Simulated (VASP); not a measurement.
A 63-atom supercell of MgO (rock salt) holds O vacancy in charge state +0. It is relaxed twice, with the total moment held at 0 and at 2 μB. These are PBE GGA, VASP's PBE PAW potentials (set 64) (plane waves; VASP 6.6.1) values and carry that method's errors. Run with PREC = Normal, LREAL = Auto, ISYM = 0, EDIFF = 1E-5, 400 eV cut-off, 1×1×1 Γ-centred mesh, Gaussian smearing of 0.050 eV, potentials Mg O.

The supercell is sampled at Γ alone, which is coarse: total energies, pressure and levels can be off, energies of defects by several tenths of an eV.

**Question.** Which spin state lies lower, and by how much?

**Answer.** The state with 0 μB lies lower, by 2.42 eV.

The cell is a supercell with a defect, built from MgO (rock salt).
